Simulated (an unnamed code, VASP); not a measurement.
# Cross-check of WSe2 between VASP and the unnamed code

Wanted: the spread between two codes on one cell, functional and k mesh. The cell is taken from a series of VASP runs on this material, whose earlier steps may have relaxed, scaled or displaced it; both programs get it as it stands.

Method: plane waves, with VASP 6.6.1 beside it; band structure at HSE06, in the unnamed code.

## Step 1: Starting point

Symmetry: P6_3/mmc, No. 194, hexagonal system. The conventional cell has a = 3.298 Å, b = 3.298 Å, c = 13.077 Å, α = 90.00°, β = 90.00°, γ = 120.00°. Nearest to W lie 6 Se at 2.54 Å. Nearest to Se lie 3 W at 2.54 Å. Farther neighbours and most contacts between anions are not listed.

As a file:

```cif
data_structure
_symmetry_space_group_name_H-M 'P 1'
_symmetry_Int_Tables_number 1
_cell_length_a 3.2980
_cell_length_b 3.2980
_cell_length_c 13.0766
_cell_angle_alpha 90.000
_cell_angle_beta 90.000
_cell_angle_gamma 120.000
_cell_volume 123.18
loop_
_atom_site_label
_atom_site_type_symbol
_atom_site_fract_x
_atom_site_fract_y
_atom_site_fract_z
_atom_site_occupancy
W1 W 0.33333 0.66667 0.25000 1
W2 W 0.66667 0.33333 0.75000 1
Se3 Se 0.33333 0.66667 0.62108 1
Se4 Se 0.66667 0.33333 0.12108 1
Se5 Se 0.33333 0.66667 0.87892 1
Se6 Se 0.66667 0.33333 0.37892 1
```

## Step 2: unnamed code: band structure, HSE06

The unnamed code runs on its default PAW (the set named soft_2) files.

Levels along a path test the potential and the projectors away from the mesh points.

The input, input.yaml:

```yaml
crystal:
  lattice:
    - [3.2980472112, 0.0, 0.0]
    - [-1.6490236056, 2.8561926678, 0.0]
    - [0.0, 0.0, 13.0765914248]
  atoms:
    - { symbol: W, position: [0.3333333333, 0.6666666667, 0.25] }
    - { symbol: W, position: [0.6666666667, 0.3333333333, 0.75] }
    - { symbol: Se, position: [0.3333333333, 0.6666666667, 0.6210803534] }
    - { symbol: Se, position: [0.6666666667, 0.3333333333, 0.1210803534] }
    - { symbol: Se, position: [0.3333333333, 0.6666666667, 0.8789196466] }
    - { symbol: Se, position: [0.6666666667, 0.3333333333, 0.3789196466] }
hamiltonian:
  xc: { exchange: pbe, correlation: pbe, exx: { coeff: 0.25, omega: 0.2 } }
  pseudopotentials: { kind: paw }
kpoints:
  mp_grid: { grid: [5, 5, 1] }
  band_path:
    path:
      - [0.0, 0.0, 0.0]
      - [0.4, 0.0, 0.0]
      - [0.4, 0.2, 0.0]
      - [0.2, 0.2, 0.0]
      - [0.0, 0.0, 0.1]
      - [0.0, 0.0, 0.5]
      - [0.4, 0.0, 0.5]
      - [0.4, 0.2, 0.5]
      - [0.2, 0.2, 0.5]
      - [0.5, 0.0, 0.4]
      - [0.33333, 0.33333, 0.0]
      - [0.33333, 0.33333, 0.5]
    npoints: 1
scf:
  occupations: { method: gaussian, width: 0.05 }
  n_extra_bands: 9
output:
  forces: true
  stress: true
  eigenvalues: true
```

Started as:

```
> dft run input.yaml --threads 4 --pin off --max-ram 9216MiB --backend cpu --events-out ev --progress --plain --runs-dir out
```

Numbers of over 12 decimals in the logs are rounded to 6 here.

Log:

```text
Warning: output.stress: scf.convergence.dr2_threshold = 1e-7 eV (the SCF's general default) is looser than the 6e-10 eV advised for a printed stress (1e-10 eV for each atom of the cell: 6). What an SCF threshold leaves in a stress goes as its square root, and in the free energy as the threshold itself, and one threshold admits the most on a small cell: [figures from the program's tests cut] Set scf.convergence.dr2_threshold to 6e-10 eV or tighter. The threshold is an SCF's pass mark: one that does not reach it within its budget of iterations ends unconverged, or closes short of it on a stop that the run arms, and scf.convergence.dr2_threshold's page says what that costs each kind of run
Warning: output.stress: scf.exx.energy_threshold = 1e-6 eV is looser than the 6e-8 eV advised for a stress under a hybrid functional (1e-8 eV for each atom of the cell: 6). Every SCF of the exchange loop can meet its threshold on dr2 while the loop round them stops early: no threshold on dr2 bounds what that leaves in the stress. Set scf.exx.energy_threshold to 6e-8 eV or tighter. The threshold is the loop's pass mark: a loop that does not reach it within its budget of cycles ends unconverged, and scf.exx.energy_threshold's page has the law
scf.n_extra_bands = 9 over 46 filled bands (N_el = 92.0): the run solves 55 bands
Engine: dft, aarch64-unknown-linux-gnu
Pseudopotentials: kind: paw
Pseudopotential: W, paw, valence charge 14, recommended cutoff 420 eV (normal), W.paw
Pseudopotential: Se, paw, valence charge 16, recommended cutoff 420 eV (normal), Se.paw
Functional definition: unnamed
  parameter a_1 = 0.25
  parameter omega_1 = 0.2/angstrom
  exchange = pbe_x + (-a_1)*pbe_x_sr(omega_1) + a_1*exact_x_sr(omega_1)
  correlation = pbe_c
Crystal: 6 atoms, lattice volume = 123.180 Å³
Basis set: ecut = 420 eV, 2455 PW (Γ), exchange–correlation on 48×48×180 points (8 copies of the dense FFT grid, shifted against one another)
Bands: 55, of which v1, the nominal top of the filled ones, is band 46 counted from 1 (45 counted from 0)
Symmetry: 24 space group operations
Space group: P63/mmc (ITA 194), of the structure as read, at distance tolerance 5.0e-5 Å
k-points: 5 of 25
Non-local potential: W, projectors of the file, l = 0: 3, l = 1: 2, l = 2: 2, l = 3: 1
Non-local potential: Se, projectors of the file, l = 0: 2, l = 1: 2, l = 2: 3, l = 3: 1
PAW form: soft (Blöchl's): semilocal exchange-correlation on the pseudo side does not see the compensation charge
PAW frozen core: W, regenerated for the run's functional, and the local potential with it (the file was generated under x = pbe(κ = 0.804, μ = 0.219515), c = pbe(β = 0.066725))
PAW frozen core: Se, regenerated for the run's functional, and the local potential with it (the file was generated under x = pbe(κ = 0.804, μ = 0.219515), c = pbe(β = 0.066725))
PAW one-centre angular grid: W, 590 points (default); XC on 64 Gauss nodes
PAW one-centre angular grid: Se, 590 points (default); XC on 64 Gauss nodes
Initial density: superposition of atomic densities (neutral atoms: chi_scale 0, normalization atom), corrected by the library's trained network
Initial wavefunctions: pseudopotential atomic-orbital guess
Functional: x = pbe(κ = 0.804, μ = 0.219515), c = pbe(β = 0.066725), warm-up for x = pbe(κ = 0.804, μ = 0.219515) + 0.25 (exact − pbe) at short range (hse, ω = 0.2 Å⁻¹), c = pbe(β = 0.066725)
SCF iter   1: F=—  HF=-42649.197801 eV  |F-HF|=—  |Δ(HF+E_count)|=         —  Δρ=6.44e-3  dr2=6.43e-2  ethr=1.77e-3  ⟨swp⟩=5.8  Hψ=1039  notcnv=0
preconditioner: auto → none  [insulator: Δε(μ)=1.013 eV  Ē_g=8.654 eV  σ=0.050 eV  W_gap=1.00  n_scr=40 (ndim 8)  ℏωp=20.1 eV  f_vac=0.046  D(μ)=0.00/eV (n_scr^D=0)]
SCF iter   2: F=—  HF=-42649.233292 eV  |F-HF|=—  |Δ(HF+E_count)|=   3.55e-2  Δρ=7.66e-3  dr2=2.65e-1  ethr=6.99e-5  ⟨swp⟩=4.2  Hψ=762  notcnv=0
iter 3 solved again at ethr=6.96e-6 eV; its pass at ethr=6.99e-5 eV (dr2=6.41e-3 eV) is discarded
SCF iter   3: F=—  HF=-42649.197617 eV  |F-HF|=—  |Δ(HF+E_count)|=   3.57e-2  Δρ=2.16e-3  dr2=6.46e-3  ethr=6.96e-6  ⟨swp⟩=2.0  Hψ=1180  notcnv=0
SCF iter   4: F=—  HF=-42649.198834 eV  |F-HF|=—  |Δ(HF+E_count)|=   1.22e-3  Δρ=7.85e-4  dr2=2.01e-4  ethr=6.96e-6  ⟨swp⟩=3.0  Hψ=555  notcnv=0
SCF iter   5: F=-42649.199257 eV  HF=-42649.199253 eV  |F-HF|=3.40e-6  |Δ(HF+E_count)|=   4.20e-4  Δρ=1.21e-4  dr2=6.63e-6  ethr=2.19e-7  ⟨swp⟩=3.0  Hψ=641  notcnv=0
SCF 1 stopped early in 5 iterations: F = -42649.199257 eV  dr2 = 6.63e-6
  greatest PAW one-centre occupation: 1.000 electrons in one spin orbital (limit 2), on the Se atom at site 4 (counted from 0), in its partial waves of l = 2
Initial density: handed on by an earlier stage of this run
Initial wavefunctions: those handed on with the density
Functional: x = pbe(κ = 0.804, μ = 0.219515) + 0.25 (exact − pbe) at short range (hse, ω = 0.2 Å⁻¹), c = pbe(β = 0.066725)
[...]
greatest PAW one-centre occupation: 1.000 electrons in one spin orbital (limit 2), on the Se atom at site 5 (counted from 0), in its partial waves of l = 2
hybrid outer 1: dexx = +2.075e-2 eV, tail = 1.90e-4 eV
Exchange kernel: α = 0.2500, screened, ω = 0.2000 Å⁻¹, Wigner–Seitz truncation, v(0) = 1098.6847 eV·Å³, q-mesh 5×5×1, nearest image of the exchange supercell L = 13.08 Å, pair-density grid 15×15×60, without the augmentation charges, whose exchange is taken in its separable form by FFT convolution over the k-point mesh (sized by the pseudopotential files, 20×20×90 at the most), smooth part of the exact exchange by density-matrix convolution
Frozen-core exchange: fock
SCF iter   1: F=—  HF=-42657.124426 eV  |F-HF|=—  |Δ(HF+E_count)|=         —  Δρ=5.77e-5  dr2=2.27e-6  ethr=1.03e-6  ⟨swp⟩=3.8  Hψ=559  notcnv=0
preconditioner: auto → none  [insulator: Δε(μ)=1.507 eV  Ē_g=9.947 eV  σ=0.050 eV  W_gap=1.00  n_scr=40 (ndim 8)  ℏωp=20.1 eV  f_vac=0.050  D(μ)=0.00/eV (n_scr^D=0)]
SCF iter   2: F=—  HF=-42657.124429 eV  |F-HF|=—  |Δ(HF+E_count)|=   2.83e-6  Δρ=2.75e-5  dr2=1.17e-6  ethr=2.30e-9  ⟨swp⟩=4.0  Hψ=879  notcnv=0
SCF iter   3: F=—  HF=-42657.124429 eV  |F-HF|=—  |Δ(HF+E_count)|=   2.38e-7  Δρ=6.89e-6  dr2=2.65e-7  ethr=1.11e-9  ⟨swp⟩=3.0  Hψ=663  notcnv=0
SCF iter   4: F=—  HF=-42657.124430 eV  |F-HF|=—  |Δ(HF+E_count)|=   9.90e-7  Δρ=6.24e-6  dr2=5.14e-8  ethr=1.46e-10  ⟨swp⟩=4.2  Hψ=748  notcnv=0
SCF iter   5: F=—  HF=-42657.124430 eV  |F-HF|=—  |Δ(HF+E_count)|=   1.22e-8  Δρ=2.04e-6  dr2=2.24e-8  ethr=4.96e-11  ⟨swp⟩=3.0  Hψ=555  notcnv=0
SCF iter   6: F=—  HF=-42657.124430 eV  |F-HF|=—  |Δ(HF+E_count)|=   4.60e-9  Δρ=2.59e-7  dr2=4.34e-9  ethr=1.81e-11  ⟨swp⟩=3.0  Hψ=550  notcnv=0
SCF iter   7: F=—  HF=-42657.124430 eV  |F-HF|=—  |Δ(HF+E_count)|=   2.74e-8  Δρ=1.51e-6  dr2=7.80e-9  ethr=2.35e-12 (applied; sched 1.00e-12)  ⟨swp⟩=4.8  Hψ=782  notcnv=0
SCF iter   8: F=-42657.124430 eV  HF=-42657.124430 eV  |F-HF|=3.20e-10  |Δ(HF+E_count)|=   1.41e-9  Δρ=3.67e-7  dr2=3.89e-10  ethr=1.77e-12 (applied; sched 1.00e-12)  ⟨swp⟩=3.6  Hψ=599  notcnv=0
SCF 3 converged in 8 iterations: F = -42657.124430 eV  dr2 = 3.89e-10
  Residual-converged pass: ⟨swp⟩=3.0  Hψ=598  notcnv=0  max |occ|·‖R‖ = 7.6e-7 eV (tolerance 7.7e-7 eV)  dr2=3.96e-10  dr2_onsite=1.60e-10  max |Δocc| = 1.7e-109
hybrid outer 2: dexx = +1.479e-6 eV, tail = 6.13e-8 eV, Δε = 1.44e-3 eV (about 5.17e-5 eV left of the loop's levels), ΔF = 8.31e-3 eV/Å (tail 1.41e-3)
Exchange kernel: α = 0.2500, screened, ω = 0.2000 Å⁻¹, Wigner–Seitz truncation, v(0) = 1098.6847 eV·Å³, q-mesh 5×5×1, nearest image of the exchange supercell L = 13.08 Å, pair-density grid 15×15×60, without the augmentation charges, whose exchange is taken in its separable form by FFT convolution over the k-point mesh (sized by the pseudopotential files, 20×20×90 at the most), smooth part of the exact exchange by density-matrix convolution
Frozen-core exchange: fock
SCF iter   1: F=—  HF=-42657.124430 eV  |F-HF|=—  |Δ(HF+E_count)|=         —  Δρ=1.09e-6  dr2=9.28e-10  ethr=3.33e-10  ⟨swp⟩=5.6  Hψ=595  notcnv=0
preconditioner: auto → none  [insulator: Δε(μ)=1.507 eV  Ē_g=9.946 eV  σ=0.050 eV  W_gap=1.00  n_scr=40 (ndim 8)  ℏωp=20.1 eV  f_vac=0.050  D(μ)=0.00/eV (n_scr^D=0)]
SCF iter   2: F=-42657.124430 eV  HF=-42657.124430 eV  |F-HF|=1.46e-11  |Δ(HF+E_count)|=  5.82e-10  Δρ=3.02e-7  dr2=1.31e-10  ethr=2.51e-12 (applied; sched 1.00e-12)  ⟨swp⟩=4.0  Hψ=855  notcnv=0
SCF 4 converged in 2 iterations: F = -42657.124430 eV  dr2 = 1.31e-10
  Residual-converged pass: ⟨swp⟩=2.0  Hψ=349  notcnv=0  max |occ|·‖R‖ = 1.5e-6 eV (tolerance 1.5e-6 eV)  dr2=1.31e-10  dr2_onsite=1.98e-11  max |Δocc| = 1.1e-111
hybrid outer 3: dexx = +6.721e-10 eV, tail = 3.16e-10 eV, Δε = 4.12e-5 eV (about 5.59e-6 eV left of the loop's levels), ΔF = 1.29e-4 eV/Å (tail 1.01e-4)
NSCF: frozen V_eff on 12 k-points
hybrid SCF converged: 3 outer / 17 inner (+5 warm-up), last move |dexx| = 6.72e-10 eV, tail = 3.16e-10 eV
Stability not checked: this state was not tested for a lower state beside it, because the functional holds exact exchange (a hybrid, or Hartree-Fock), whose exchange loop this test does not read (fock_operator; see scf.lower_state_search)
Free energy (F): -42657.124430 eV
Frozen-core exchange: fock
Harris-Foulkes:  -42657.124430 eV  (|F-HF|=1.46e-11)
Internal energy: -42657.124430 eV  (E = F + TS)
E sigma→0 (E₀):  -42657.124430 eV
Fermi energy:    13.100966 eV
--- Per-component energies (eV) ---
  E_band       = -1960.448524
  E_kinetic    = 1370.471653
  E_local      = -11493.739074  (includes V_loc(G=0)·N_el)
  E_nonlocal   = -2380.237945
  E_hartree    = 5520.286664
  E_xc         = -759.288438
  E_vxc        = -693.959107  (∫ρ·V_xc dr)
  E_exx        = -355.743863  (= α·E_x^exact, valence–valence)
  E_paw        = -24606.343746  (= ΣΔE_a)
  E_vpaw       = 907.932919  (= ΣTr[D̂ρ^β])
  E_aug_tail   = -0.002498  (compensation charges beyond the density's cutoff)
  E_ewald      = -9942.397469
  E_core_change = -10.129713  (= ΣΔE_core)
  E_smearing   = -0.000000  (= −TS)
  E_closure    = 0.000000  (closes the sum)
  Σ components = -42657.124430   (vs F -42657.124430, Δ=0.00e0)
--- Forces (eV/Å), atoms counted from 1 ---
  atom   1  W      0.00000000     0.00000000     0.00000000
  atom   2  W      0.00000000    -0.00000000    -0.00000000
  atom   3  Se     0.00000000     0.00000000     0.66569365
  atom   4  Se    -0.00000000     0.00000000     0.66569365
  atom   5  Se     0.00000000    -0.00000000    -0.66569365
  atom   6  Se    -0.00000000    -0.00000000    -0.66569365
  max |Σ_I F_I| component: 1.45e-17 eV/Å
--- Stress (GPa, compression-positive) ---
       -2.159507       0.000000      -0.000000
        0.000000      -2.159507      -0.000000
       -0.000000      -0.000000      -2.746747
  P = ⅓ Tr σ = -2.3553 GPa (-23.553 kbar)
--- Band table (eV; the first three rows and the last of 5) ---
  k-point 0: bands = [... 42 lower, 10.7507, 11.0175, 11.1668, 12.3487, 15.6596, 15.6596, 15.7122, 15.7122, ... 5 higher]
  k-point 1: bands = [... 42 lower, 10.0870, 10.8827, 11.1028, 11.3667, 14.3564, 15.0718, 15.2039, 15.2065, ... 5 higher]
  k-point 2: bands = [... 42 lower, 10.5152, 10.7422, 10.8098, 10.9554, 14.8882, 14.9893, 15.0938, 15.4381, ... 5 higher]
  k-point 4: bands = [... 42 lower, 9.3509, 9.7207, 11.5755, 11.8557, 14.6362, 14.7291, 15.3085, 15.8230, ... 5 higher]
```

Elapsed: 66 s, on 4 threads of Arm Neoverse V2, shared host; peak memory 1.1 GiB.

[end of part 1 of 2]

[Lines on the potential files, build, host, timing and source positions are cut from VASP's logs without a mark.]

[Logs are printed without paths, hosts, clocks, repeated set-up lines and the standing remarks that a program may print on its own settings, such as how far it seeks lower states.]

[Hosts, paths, dates, database ids (printed as entryN), source tags and the programs' standing remarks are cut or masked in the printed files.]
